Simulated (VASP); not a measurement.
# TlAgI2 (P1) in VASP: single point with r2SCAN

Aim: the single point of TlAgI2 with r2SCAN.

Program: VASP 6.6.1. These are calculated values, not measurements. Logs are shortened: lines on timing, memory, paths and dates and some standing lists are left out, and cuts for length are marked.

## Step 1: The cell of the first run

The typed cell holds 8 atoms: a = 7.257 Å, b = 7.290 Å, c = 7.292 Å, α = 107.25°, β = 107.19°, γ = 113.79°.

## Step 2: Single point, r2SCAN

Input file POSCAR:

```
TlAgI2
1.0
   -4.3002602500      4.3027640900      3.9574043100
    4.3234081800     -4.3075268700      3.9877935600
    4.3245548400      4.3318214600     -3.9625891200
I Tl Ag
4 2 2
Direct
    0.7032360000      0.1923120000      0.8764320000
    0.1992770000      0.3167430000      0.4926560000
    0.3349720000      0.8215510000      0.1413970000
    0.8405020000      0.6455150000      0.5030770000
    0.2582120000      0.2765020000      0.0216900000
    0.7861920000      0.7602740000      0.0086920000
    0.2649550000      0.7394700000      0.4975870000
    0.7437110000      0.2283050000      0.5059970000
```

Input file INCAR.step1:

```
SYSTEM = TlAgI2
PREC = Accurate ; ENCUT = 520
ISMEAR = -1 ; SIGMA = 0.1
LREAL = .False. ; LASPH = .True.
NELM = 100 ; NBANDS = 48
GGA = PE ; ALGO = Normal
EDIFF = 1E-4 ; LWAVE = .True.
LCHARG = .False.
```

Input file INCAR.step2:

```
SYSTEM = TlAgI2
PREC = Accurate ; ENCUT = 520
EDIFF = 1E-6 ; ISMEAR = -1
SIGMA = 0.1 ; LREAL = .False.
LASPH = .True. ; NELM = 100
ALGO = Normal ; ISIF = 2
LWAVE = .False. ; LCHARG = .False.
METAGGA = R2SCAN ; LMIXTAU = .True.
NBANDS = 48 ; ISTART = 1
```

Input file KPOINTS:

```
Automatic mesh
0
Gamma
  3 3 3
  0 0 0.5
```

Potentials or basis: VASP PAW PBE potentials, release 64 (I, Tl_d, Ag).

Command:

```console
cat potpaw_PBE.64/I/POTCAR potpaw_PBE.64/Tl_d/POTCAR potpaw_PBE.64/Ag/POTCAR > POTCAR
cp INCAR.step1 INCAR
mpirun -np 1 vasp_std > vasp.out
cp INCAR.step2 INCAR
mpirun -np 1 vasp_std > vasp.out
```

OUTCAR:

```text
SYSTEM = TlAgI2
   PREC = Accurate
   ENCUT = 520
   EDIFF = 1E-6
   ISMEAR = -1
   LREAL = .False.
   LASPH = .True.
   NELM = 100
   ISIF = 2
   METAGGA = R2SCAN
   ISTART = 1

 ion  position               nearest neighbor table
   1  0.703  0.192  0.876-   8 2.88   7 3.09   5 3.58   6 3.70   6 3.77
   2  0.199  0.317  0.493-   7 2.91   8 3.14   5 3.53   6 3.65
   3  0.335  0.822  0.141-   8 2.87   7 2.97   5 3.57   6 3.61   6 3.83
   4  0.841  0.646  0.503-   8 2.84   7 2.89   6 3.71   5 3.72
   5  0.258  0.277  0.022-   2 3.53   3 3.57   1 3.58   4 3.72   6 3.89   6 4.08
   6  0.786  0.760  0.009-   3 3.61   2 3.65   1 3.70   4 3.71   1 3.77   3 3.83   5 3.89   5 4.08

   7  0.265  0.739  0.498-   4 2.89   2 2.91   3 2.97   1 3.09
   8  0.744  0.228  0.506-   4 2.84   3 2.87   1 2.88   2 3.14

  LATTYP: Found a triclinic cell.
 ALAT       =    19.2700872286
 B/A-ratio  =     0.6323941853
 C/A-ratio  =     0.3783936032
 COS(alpha) =     0.0014082638
 COS(beta)  =     0.2679801329
 COS(gamma) =     0.9480977203

  Lattice vectors:

 A1 = (   8.5993738400, -17.2448765100,   0.0355740600)
 A2 = (   8.6236684300,  -8.6102909600,   0.0303892500)
 A3 = (  -4.3245548400,  -4.3318214600,   3.9625891200)

Analysis of symmetry for initial positions (statically):
=====================================================================
 Subroutine PRICEL returns:
 Original cell was already a primitive cell.

 Routine SETGRP: Setting up the symmetry group for a
 triclinic supercell.

 Subroutine GETGRP returns: Found  1 space group operations
 (whereof  1 operations were pure point group operations)
 out of a pool of  2 trial point group operations.

The static configuration has the point symmetry C_1 .

Analysis of symmetry for dynamics (positions and initial velocities):
=====================================================================
 Subroutine PRICEL returns:
 Original cell was already a primitive cell.

 Routine SETGRP: Setting up the symmetry group for a
 triclinic supercell.

 Subroutine GETGRP returns: Found  1 space group operations
 (whereof  1 operations were pure point group operations)
 out of a pool of  2 trial point group operations.

The dynamic configuration has the point symmetry C_1 .

 Subroutine INISYM returns: Found  1 space group operations
 (whereof  1 operations are pure point group operations),
 and found     1 'primitive' translations

[... 101 lines left out ...]
   ISIF   =      2    stress and relaxation
   ISYM   =      2    0-nonsym 1-usesym 2-fastsym
   POTIM  = 0.5000    time-step for ionic-motion
   TEBEG  =    0.0;   TEEND  =   0.0 temperature during run
   PSTRESS=    0.0 pullay stress
   NELECT =      76.0000    total number of electrons
   NUPDOWN=      -1.0000    fix difference up-down
   EMIN   =  10.00;   EMAX   =-10.00  energy-range for DOS
   EFERMI =   0.00;   METHOD = LEGACY
   ISMEAR =    -1;   SIGMA  =   0.10  broadening in eV -4-tet -1-fermi 0-gaus
   EFERMI_NEDOS =   21; number of points for ismear=-14 and -15
   IALGO  =     38    algorithm
   IMIX   =      4    mixing-type and parameters
     AMIX     =   0.40;   BMIX     =  1.00
     AMIX_MAG =   1.60;   BMIX_MAG =  1.00
  volume/ion in A,a.u.               =      37.08       250.22
  Fermi-wavevector in a.u.,A,eV,Ry     =   1.039773  1.964886 14.709632  1.081127
  Thomas-Fermi vector in A             =   2.174318
   LORBIT       =      0    0 simple, 1 ext, 2 COOP (PROOUT), +10 PAW based schemes
   METAGGA = R2SCAN    functional components
   LHFCALC =     F    Hartree Fock is set to
   AEXX    =    0.0000 exact exchange contribution
   IVDW    =     0    specifies the selected vdW correction
   LEPSILON=     F    determine dielectric tensor
   LRPA    =     F    only Hartree local field effects (RPA)
 non-spin polarized calculation
  energy-cutoff  :      520.00
  volume of cell :      296.64
 maximum number of plane-waves:      8002
 NGX is ok and might be reduce to    54
   NGX = 27   NGY = 27   NGZ = 27

 number of electron      76.0000005 magnetization

 Free energy of the ion-electron system (eV)
  ---------------------------------------------------
  ext. energy  EPLUGINS =         0.00000000
  ---------------------------------------------------
  free energy    TOTEN  =      -251.37150996 eV

  energy without entropy =     -251.37149111  energy(sigma->0) =     -251.37150054

 E-fermi :   3.5782     XC(G=0):  -8.9362

 val. band max:        2.3990814979   @ k =  -0.3333   0.3333   0.1667
 cond. band min:       4.5682015527   @ k =  -0.3333   0.3333   0.5000
 fundamental gap:      2.1691200548
 Fermi energy:         3.5781645545

 k-point     1 :      -0.0000    0.0000    0.1667
  band No.  band energies     occupation
      1      -9.7276      2.00000
      2      -9.4387      2.00000
      3      -9.3431      2.00000
      4      -9.2596      2.00000
      5      -8.4760      2.00000
      6      -8.3780      2.00000
[... 703 lines left out ...]
     47       8.5386      0.00000
     48       8.7341      0.00000

------------------------ aborting loop because EDIFF is reached ----------------------------------------

  FORCE on cell =-STRESS in cart. coord.  units (eV):
  Direction    XX          YY          ZZ          XY          YZ          ZX
  --------------------------------------------------------------------------------------
  -------------------------------------------------------------------------------------
  Total       -2.3647533     -2.2674091     -2.6662941     -0.3622250     -0.1275284      0.1081967
  in kB      -12.7724338    -12.2466613    -14.4011066     -1.9564384     -0.6888026      0.5843886
  external PRESSURE =     -13.1400672 kB  Pullay stress =       0.0000000 kB

 VOLUME and BASIS-vectors are now :
 -----------------------------------------------------------------------------
  energy-cutoff  :      520.00
  volume of cell :      296.64
      direct lattice vectors                 reciprocal lattice vectors
    -4.300260250  4.302764090  3.957404310    -0.000692603  0.115890886  0.125933679
     4.323408180 -4.307526870  3.987793560     0.115269021 -0.000248950  0.125526210
     4.324554840  4.331821460 -3.962589120     0.115310504  0.115488716 -0.000266721

 POSITION                                       TOTAL-FORCE (eV/Angst)
 -----------------------------------------------------------------------------------
      1.59752      5.99402      0.07695        -0.310306     -0.165580     -0.141960
      2.64298      1.62716      0.09953         0.169247     -0.027429     -0.113484
      2.72291     -1.48504      4.04150         0.064872      0.220192     -0.103928
      1.35203      3.01515      3.90690         0.163670     -0.123209      0.173422
      0.17885      0.01394      2.03853        -0.032816      0.015511      0.054778
     -0.05627      0.14555      6.10865        -0.027293     -0.018244     -0.070460
      4.20950      0.11021      2.02565         0.009242      0.017513      0.135162
     -0.02288      4.40847      1.84854        -0.036615      0.081245      0.066470
 -----------------------------------------------------------------------------------
    total drift:                               -0.000426     -0.000192     -0.000142

  FREE ENERGIE OF THE ION-ELECTRON SYSTEM (eV)
  ---------------------------------------------------
  free  energy   TOTEN  =      -251.3715099626 eV

  energy  without entropy=     -251.3714911139  energy(sigma->0) =     -251.37150054
```

It took 19 min on 1 thread of AMD EPYC 7R43 (Zen 3), shared host; peak memory 0.46 GiB.

What came out:

```yaml
Free_energy: -251.3715 eV
Pressure: -1.3 GPa
Largest_force: 0.379 eV/Å
Band_gap_on_the_k_mesh: 2.17 eV (least direct gap 2.29 eV)
```

Forces in eV/Å, atoms in the order of the input:
```
I   -0.310 -0.166 -0.142
I    0.169 -0.027 -0.113
I    0.065  0.220 -0.104
I    0.164 -0.123  0.173
Tl  -0.033  0.016  0.055
Tl  -0.027 -0.018 -0.070
Ag   0.009  0.018  0.135
Ag  -0.037  0.081  0.066
```

Caveat: the PAW data sets were made with another functional, which shifts forces and pressure a little; spin-orbit coupling is left out, which moves the levels of the heavy elements; a shifted mesh leaves out Γ, where band edges can lie.
